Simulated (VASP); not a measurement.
A run of VASP 6.6.1 is set up as follows.

Contents of INCAR:

```
PREC = Accurate
ENCUT = 520
EDIFF = 1E-6
ISMEAR = -5
SIGMA = 0.1
LREAL = F
LASPH = T
NELM = 100
ALGO = Fast
ISIF = 2
LWAVE = F
LCHARG = F
GGA = PE
NBANDS = 51
```

The input KPOINTS:

```
Automatic mesh
0
Gamma
  3 3 3
```

POSCAR

```
Hf4Ir3Rh
1.0
    3.2633500000      3.1635690000     -3.2386590000
   -3.3311900000      3.2555380000      3.2627880000
    3.2302520000     -0.0218560000      3.1837050000
Ir Rh Hf
3 1 4
Direct
    0.2420846363      0.2376568194      0.5054107613
    0.5153681871      0.9973588365      0.9988750132
    0.0166162504      0.5206479343      0.9899244863
    0.7744789114      0.7706597438      0.5144379685
    0.0138640681      0.0040824448      0.9838712560
    0.5030844551      0.5100306113      0.0007514013
    0.7360961699      0.2685510119      0.5176175138
    0.2480314272      0.7587570997      0.5371570715
```

Potentials or basis: VASP PAW PBE potentials, release 64 (Ir, Rh_pv, Hf_pv).

Run with:

```bash
$ cat potpaw_PBE.64/Ir/POTCAR potpaw_PBE.64/Rh_pv/POTCAR potpaw_PBE.64/Hf_pv/POTCAR > POTCAR
$ mpirun -np 1 vasp_std > vasp.out
```

Task: Estimate the band gap on the k mesh.

Result: None (metal or under the smearing width).

Task: Estimate the largest force.

Result: 2.744 eV/Å.

Task: Estimate the pressure.

Result: 12.6 GPa.

Forces in eV/Å, atoms in the order of the input:
```
Ir  -0.948  0.739  0.093
Ir   0.691  0.425  0.597
Ir   0.518 -1.009  1.045
Rh  -0.840 -0.761  0.109
Hf   0.632 -0.064  1.912
Hf   0.622  0.012  0.371
Hf   0.210  0.212 -1.567
Hf  -0.885  0.445 -2.559
```

Caveat: the k mesh is coarse (spacing up to 0.46 Å⁻¹), so the values aren't converged; tetrahedron occupations give inexact forces and stress in metals. Spin-orbit coupling is left out, which matters for the levels of Hf, Ir.

Run time: the PBE single point behind this (8 atoms in its input) took 81 s (wall time) on one MPI rank of Intel Xeon 6975P-C (Granite Rapids). The host was shared with other jobs.
